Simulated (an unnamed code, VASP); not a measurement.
# Ni12H (Ni(111)-(r3xr3)R30-H, hcp site): VASP beside the unnamed code, part 2 of 2

Wanted: the spread between two codes on one cell, functional and k mesh. The cell is taken from a series of runs on this material, whose earlier steps may have relaxed, scaled, displaced or heated it; both programs get it as it stands.

VASP 6.6.1 and the unnamed code.

So far: Set-up; the unnamed code: single point, PBE with D3(BJ).

## 3. VASP: single point, PBE with D3(BJ)

Level of this step: PBE with D3(BJ), spin-polarised from a ferromagnetic start; plane waves and PAW (Ni, H) (VASP).

The same cell, functional, mesh and smearing now go to VASP, with its own data sets.

Lines of VASP's logs that name or quote its potential files are left out.

The input, INCAR:

```
SYSTEM = Ni12H
PREC = Accurate
ENCUT = 520
EDIFF = 1E-06
NELM = 200
ISMEAR = -1
SIGMA = 0.05
LREAL = .FALSE.
ALGO = Normal
GGA = PE
IVDW = 12
NBANDS = 86
ISPIN = 2
MAGMOM = 0.72 0.72 0.72 0.73 0.73 0.73 0.69 0.69 0.73 0.5 0.5 0.5 -0.01
LASPH = .TRUE.
LMAXMIX = 4
LORBIT = 11
LWAVE = .FALSE.
LCHARG = .FALSE.
ISIF = 2
LDIPOL = .TRUE.
IDIPOL = 3
DIPOL = 0.5 0.5 0.498
LVHAR = .TRUE.
GGA_COMPAT = .FALSE.
NELMDL = -8
KPAR = 4
```

The input, POSCAR:

```
Ni12H
1.0
    4.3111019473      0.0000000000      0.0000000000
    2.1555509736      3.7335238047      0.0000000000
    0.0000000000      0.0000000000     23.7552513246
Ni H
12 1
Direct
    0.9999999984      1.0000000000      0.3578156208
    0.3333333350      0.3333333317      0.3578156208
    0.6666666667      0.6666666683      0.3578156208
    0.0000000000      0.6666666667      0.4433660921
    0.3333333334      0.0000000000      0.4433660921
    0.6666666667      0.3333333333      0.4433660921
    0.0000000000      0.3333333333      0.5274279493
    0.3333333334      0.6666666667      0.5274279493
    0.6666666667      0.0000000000      0.5269459672
    0.9984519438      1.0000000000      0.6118761632
    0.3348813896      0.3317852771      0.6118761632
    0.6666666667      0.6682147229      0.6118761632
    0.6666666667      0.0000000000      0.6506103313
```

The input, KPOINTS:

```
Automatic mesh
0
Gamma
18 18 1
0 0 0
```

The projector-augmented-wave data sets are Ni and H (PBE family, release 64).

Command:

```bash
mpirun -np 4 vasp_std
```

Numbers of over 12 decimals in the logs are rounded to 6 here.

The log of the run:

```text
[banner, memory and clock lines left out]
running    4 mpi-ranks, on    1 nodes
 distrk:  each k-point on    1 cores,    4 groups
 distr:  one band on    1 cores,    1 groups

 POSCAR found type information on POSCAR NiH
 POSCAR found :  2 types and      13 ions
 LDA part: xc-table for (Slater+PW92), standard interpolation
 POSCAR, INCAR and KPOINTS ok, starting setup
 FFT: planning ... GRIDC
 FFT: planning ... GRID_SOFT
 FFT: planning ... GRID
 WAVECAR not read
 entering main loop
       N       E                     dE             d eps       ncg     rms          rms(c)
DAV:   1     0.911806375554E+03    0.91181E+03   -0.52389E+04 12728   0.150E+03
DAV:   2     0.808379421615E+01   -0.90372E+03   -0.85263E+03 12728   0.335E+02
DAV:   3    -0.751515717436E+02   -0.83235E+02   -0.75275E+02 13374   0.140E+02
DAV:   4    -0.776228899578E+02   -0.24713E+01   -0.24541E+01 13970   0.270E+01
DAV:   5    -0.776735072862E+02   -0.50617E-01   -0.50614E-01 17820   0.249E+00
DAV:   6    -0.776743514494E+02   -0.84416E-03   -0.84416E-03 19020   0.330E-01
DAV:   7    -0.776743736270E+02   -0.22178E-04   -0.22178E-04 17616   0.444E-02
DAV:   8    -0.776743745564E+02   -0.92938E-06   -0.92930E-06 12524   0.789E-03    0.338E+01
DAV:   9    -0.872155831233E+02   -0.95412E+01   -0.11354E+02 14676   0.150E+02    0.483E+01
DAV:  10    -0.116401578427E+03   -0.29186E+02   -0.66656E+01 15778   0.174E+02    0.643E+01
DAV:  11    -0.817540289639E+02    0.34648E+02   -0.69412E+01 19462   0.118E+02    0.449E+01
DAV:  12    -0.694163285754E+02    0.12338E+02   -0.31753E+01 15266   0.655E+01    0.279E+01
DAV:  13    -0.761755844575E+02   -0.67593E+01   -0.29868E+01 14916   0.102E+02    0.370E+01
DAV:  14    -0.720121079482E+02    0.41635E+01   -0.16216E+01 14682   0.699E+01    0.414E+01
[...]
DAV:  49    -0.657876712637E+02   -0.53846E-05   -0.81477E-08  8494   0.209E-03    0.464E-03
DAV:  50    -0.657876774710E+02   -0.62073E-05   -0.82951E-08  8500   0.137E-03    0.417E-03
DAV:  51    -0.657876785315E+02   -0.10604E-05   -0.64540E-08  8386   0.391E-03    0.998E-04
DAV:  52    -0.657876799977E+02   -0.14663E-05   -0.25533E-08  8020   0.137E-03    0.115E-03
DAV:  53    -0.657876814842E+02   -0.14865E-05   -0.87968E-09  7994   0.108E-03    0.101E-03
DAV:  54    -0.657876838398E+02   -0.23556E-05   -0.17152E-08  8212   0.127E-03    0.923E-04
DAV:  55    -0.657876848793E+02   -0.10395E-05   -0.10687E-08  8170   0.970E-04    0.433E-04
DAV:  56    -0.657876849534E+02   -0.74093E-07   -0.26942E-09  8256   0.393E-04
   1 F= -.69997545E+02 E0= -.69907701E+02  d E =-.179689E+00  mag=     7.3841
```

OUTCAR, selected parts (step 3):

```text
ion  position               nearest neighbor table
   1  1.000  0.000  0.358-   3 2.49   2 2.49   4 2.49   6 2.49   5 2.49   2 2.49   3 2.49   2 2.49
                             3 2.49
   2  0.333  0.333  0.358-   1 2.49   3 2.49   6 2.49   5 2.49   4 2.49   1 2.49   3 2.49   3 2.49
                             1 2.49
   3  0.667  0.667  0.358-   1 2.49   2 2.49   4 2.49   5 2.49   6 2.49   2 2.49   2 2.49   1 2.49
                             1 2.49
   4  0.000  0.667  0.443-   9 2.45   8 2.46   7 2.46   3 2.49   1 2.49   5 2.49   6 2.49   5 2.49
                             6 2.49   6 2.49   5 2.49   2 2.49
   5  0.333  0.000  0.443-   9 2.45   8 2.46   7 2.46   2 2.49   3 2.49   6 2.49   4 2.49   4 2.49
                             6 2.49   6 2.49   4 2.49   1 2.49
   6  0.667  0.333  0.443-   9 2.45   7 2.46   8 2.46   2 2.49   1 2.49   5 2.49   4 2.49   4 2.49
                             5 2.49   4 2.49   5 2.49   3 2.49
   7  0.000  0.333  0.527-   6 2.46   5 2.46   4 2.46  10 2.47  12 2.47  11 2.47   8 2.49   8 2.49
                             8 2.49   9 2.49   9 2.49   9 2.49
   8  0.333  0.667  0.527-   5 2.46   6 2.46   4 2.46  12 2.47  10 2.47  11 2.47   7 2.49   7 2.49
                             7 2.49   9 2.49   9 2.49   9 2.49
   9  0.667  0.000  0.527-   5 2.45   6 2.45   4 2.45  10 2.47  12 2.47  11 2.47   7 2.49   8 2.49
                             8 2.49   7 2.49   7 2.49   8 2.49
  10  0.998  0.000  0.612-  13 1.70   7 2.47   8 2.47   9 2.47  12 2.48  11 2.48  11 2.49  12 2.49
                            12 2.49  11 2.49
  11  0.335  0.332  0.612-  13 1.70   7 2.47   8 2.47   9 2.47  10 2.48  12 2.48  12 2.49  10 2.49
                            12 2.49  10 2.49
  12  0.667  0.668  0.612-  13 1.70   8 2.47   7 2.47   9 2.47  10 2.48  11 2.48  11 2.49  10 2.49
                            11 2.49  10 2.49
  13  0.667  0.000  0.651-  10 1.70  12 1.70  11 1.70

  LATTYP: Found a hexagonal cell.
 ALAT       =     4.3111019473
 C/A-ratio  =     5.5102504220

 Subroutine GETGRP returns: Found  6 space group operations
 (whereof  2 operations were pure point group operations)

The static configuration has the point symmetry C_1h.
 The point group associated with its full space group is C_3v.

 Found     37 irreducible k-points:

   k-points           NKPTS =     37   k-points in BZ     NKDIM =     37   number of bands    NBANDS=     86

   dimension x,y,z NGX =    32 NGY =   32 NGZ =  180
   dimension x,y,z NGXF=    64 NGYF=   64 NGZF=  360

   ENCUT  =  520.0 eV  38.22 Ry    6.18 a.u.   8.02  8.02 44.17*2*pi/ulx,y,z

   NELECT =     121.0000    total number of electrons

 k-points in reciprocal lattice and weights: Automatic mesh
   0.00000000  0.00000000  0.00000000       0.003
   0.05555556  0.00000000  0.00000000       0.019
   0.11111111  0.00000000  0.00000000       0.019
   0.16666667 -0.00000000  0.00000000       0.019
   0.22222222 -0.00000000  0.00000000       0.019
   0.27777778 -0.00000000  0.00000000       0.019
   0.33333333 -0.00000000  0.00000000       0.019
   0.38888889  0.00000000  0.00000000       0.019
   0.44444444 -0.00000000  0.00000000       0.019
[...]
-0.38888889  0.27777778  0.00000000       0.037
  -0.33333333  0.33333333  0.00000000       0.006

 dipolmoment           0.000000      0.000000      0.009776 electrons x Angstroem

 average (electrostatic) potential at core
       1 -91.2022       2 -91.2022       3 -91.2022       4 -91.4894       5 -91.4894
       6 -91.4894       7 -91.4560       8 -91.4560       9 -91.5096      10 -91.2150
      11 -91.2150      12 -91.2150      13 -37.0049

 E-fermi :  -0.0581

 spin component 1
 k-point     1 :       0.0000    0.0000    0.0000
  band No.  band energies     occupation
    ...
     60      -0.8091      1.00000
     61      -0.7583      1.00000
     62      -0.7583      1.00000
     63      -0.6514      0.99999
     64      -0.6514      0.99999
     65      -0.0315      0.37021
     66       3.7276      0.00000
     67       4.7068      0.00000
     68       4.7492      0.00000
     69       4.7492      0.00000
    ...

 k-point     2 :       0.0556    0.0000    0.0000
  band No.  band energies     occupation
    ...
     60      -0.7886      1.00000
     61      -0.7495      1.00000
     62      -0.7431      1.00000
     63      -0.6583      0.99999
     64      -0.6297      0.99999
     65       0.1398      0.01875
     66       3.4958      0.00000
     67       3.9786      0.00000
     68       4.2271      0.00000
     69       4.5709      0.00000
    ...

 k-point     3 :       0.1111    0.0000    0.0000
  band No.  band energies     occupation
    ...
     60      -0.7529      1.00000
     61      -0.7217      1.00000
     62      -0.6933      1.00000
     63      -0.6596      0.99999
     64      -0.4220      0.99931
     65       0.4857      0.00002
     66       2.8337      0.00000
     67       3.2498      0.00000
     68       3.6457      0.00000
     69       3.9586      0.00000
    ...

 k-point     4 :       0.1667   -0.0000    0.0000
  band No.  band energies     occupation
    ...
     60      -0.7054      1.00000
     61      -0.6857      1.00000
     62      -0.6652      0.99999
     63      -0.6342      0.99999
     64      -0.1622      0.88923
     65       0.8854      0.00000
     66       2.0504      0.00000
     67       2.5722      0.00000
     68       3.0352      0.00000
     69       3.3536      0.00000
    ...

 k-point     5 :       0.2222   -0.0000    0.0000
  band No.  band energies     occupation
    ...
     59      -0.7408      1.00000
     60      -0.6862      1.00000
     61      -0.6542      0.99999
     62      -0.6491      0.99999
     63      -0.5979      0.99998
     64       0.1111      0.03283
     65       1.2143      0.00000
     66       1.3951      0.00000
     67       1.9109      0.00000
     68       2.4405      0.00000
    ...

 k-point     6 :       0.2778   -0.0000    0.0000
  band No.  band energies     occupation
    ...
     59      -0.7096      1.00000
     60      -0.6621      0.99999
     61      -0.6303      0.99999
     62      -0.6097      0.99998
     63      -0.5959      0.99998
     64       0.3540      0.00026
     65       0.7226      0.00000
     66       1.1297      0.00000
     67       1.7094      0.00000
     68       2.0132      0.00000
    ...

 Edisp (eV)   -4.20986

  Total      -7.42342    -7.42342    -1.68008     0.00000     0.00000     0.00000
  in kB     -31.10628   -31.10628    -7.04001     0.00000     0.00000     0.00000
  external pressure =      -23.08 kB  Pullay stress =        0.00 kB

  energy-cutoff  :      520.00
  volume of cell :      382.36
      direct lattice vectors                 reciprocal lattice vectors
     4.311101947  0.000000000  0.000000000     0.231959256 -0.133921739  0.000000000
     2.155550974  3.733523805  0.000000000     0.000000000  0.267843478  0.000000000
     0.000000000  0.000000000 23.755251325     0.000000000  0.000000000  0.042095955

 POSITION                                       TOTAL-FORCE (eV/Angst)
 -----------------------------------------------------------------------------------
      4.31110      0.00000      8.50000         0.015118      0.000000      0.230061
      2.15555      1.24451      8.50000        -0.007559      0.013093      0.230061
      4.31110      2.48902      8.50000        -0.007559     -0.013093      0.230061
      1.43703      2.48902     10.53227         0.003723     -0.006449     -0.197046
      1.43703      0.00000     10.53227        -0.007447      0.000000     -0.197046
      3.59258      1.24451     10.53227         0.003723      0.006449     -0.197046
      0.71852      1.24451     12.52918         0.000000      0.000000     -0.026135
      2.87407      2.48902     12.52918         0.000000      0.000000     -0.026135
      2.87407      0.00000     12.51773         0.000000      0.000000     -0.031757
      4.30443      0.00000     14.53527         0.010903      0.000000     -0.009678
      2.15889      1.23873     14.53527        -0.005452      0.009443     -0.009678
      4.31444      2.49480     14.53527        -0.005452     -0.009443     -0.009678
      2.87407      0.00000     15.45541         0.000000      0.000000      0.014017
 -----------------------------------------------------------------------------------
    total drift:                                0.000005     -0.000001     -0.003430

  FREE ENERGIE OF THE ION-ELECTRON SYSTEM (eV)
  ---------------------------------------------------
  free  energy   TOTEN  =       -69.9975450793 eV

  energy  without entropy=      -69.8178564725  energy(sigma->0) =      -69.90770078

 vacuum level on the upper side and lower side of the slab         5.085         4.975

 total charge
# of ion       s       p       d       tot
------------------------------------------
    1        0.488   0.379   8.304   9.172
    2        0.488   0.379   8.304   9.172
    3        0.488   0.379   8.304   9.172
    4        0.497   0.502   8.316   9.314
    5        0.497   0.502   8.316   9.314
    6        0.497   0.502   8.316   9.314
    7        0.499   0.507   8.321   9.327
    8        0.499   0.507   8.321   9.327
    9        0.500   0.507   8.315   9.323
   10        0.483   0.444   8.337   9.265
   11        0.483   0.444   8.337   9.265
   12        0.483   0.444   8.337   9.265
   13        0.519   0.024   0.000   0.543
--------------------------------------------------
tot          6.423   5.521  99.827 111.772

 magnetization (x)
# of ion       s       p       d       tot
------------------------------------------
    1       -0.006  -0.024   0.710   0.680
    2       -0.006  -0.024   0.710   0.680
    3       -0.006  -0.024   0.710   0.680
    4       -0.007  -0.027   0.717   0.683
    5       -0.007  -0.027   0.717   0.683
    6       -0.007  -0.027   0.717   0.683
    7       -0.005  -0.024   0.679   0.649
    8       -0.005  -0.024   0.679   0.649
    9       -0.006  -0.024   0.715   0.685
   10       -0.006  -0.018   0.519   0.496
   11       -0.006  -0.018   0.519   0.496
   12       -0.006  -0.018   0.519   0.496
   13       -0.004  -0.001   0.000  -0.005
--------------------------------------------------
tot         -0.076  -0.282   7.911   7.553

[... 6 further parts left out ...]
```

Dispersion corrections of this kind ignore metallic screening and tend to overbind metals.

## 4. Differences

Known differences besides the potentials themselves: VASP starts from the moments at which the unnamed code ended; the data sets hold 217 valence electrons in the unnamed code (on its default PAW (the set named soft_2) files) and 121 in VASP; the cutoff is 600 eV in the unnamed code and 520 eV in VASP; site moments are counted in spheres of each program's own size. Total energies have different zeros and are not compared.

The two programs side by side:

| quantity | unnamed code | VASP | difference |
| --- | --- | --- | --- |
| total moment (μB) | 7.55 | 7.38 | +0.17 |
| moment on Ni9 (μB) | 0.73 | 0.69 | +0.05 |
| moment on Ni4 (μB) | 0.73 | 0.68 | +0.04 |
| moment on Ni6 (μB) | 0.73 | 0.68 | +0.04 |
| moment on Ni5 (μB) | 0.73 | 0.68 | +0.04 |
| moment on Ni3 (μB) | 0.72 | 0.68 | +0.04 |
| moment on Ni2 (μB) | 0.72 | 0.68 | +0.04 |
| moment on Ni1 (μB) | 0.72 | 0.68 | +0.04 |
| moment on Ni7 (μB) | 0.69 | 0.65 | +0.04 |
| work function, lower of the two faces (eV) | 5.05 | 5.03 | +0.02 |
| work function, higher of the two faces (eV) | 5.14 | 5.14 | 0.00 |

Where the cell holds vacuum, a pressure given here is an average over it and none of the material.

## 5. Summary of results

```yaml
difference_in_work_function_lower_of_the_two_faces_single_point_pbe_with_d3_bj: 0.019 eV
```

**Reading.** The difference in work function, lower of the two faces is 0.019 eV (single point, PBE with D3(BJ)). The data sets hold unlike numbers of valence electrons (217 in the unnamed code and 121 in VASP), so part of the differences may come from the potentials. How closely two codes agree says nothing of how well the functional describes the real material.

[Lines on the potential files, build, host, timing and source positions are cut from VASP's logs without a mark.]

[Logs are printed without paths, hosts, clocks, repeated set-up lines and the standing remarks that a program may print on its own settings, such as how far it seeks lower states.]

[Hosts, paths, dates, database ids (printed as entryN), source tags and the programs' standing remarks are cut or masked in the printed files.]

[VASP runs that did not converge can be left out without a line of their own.]
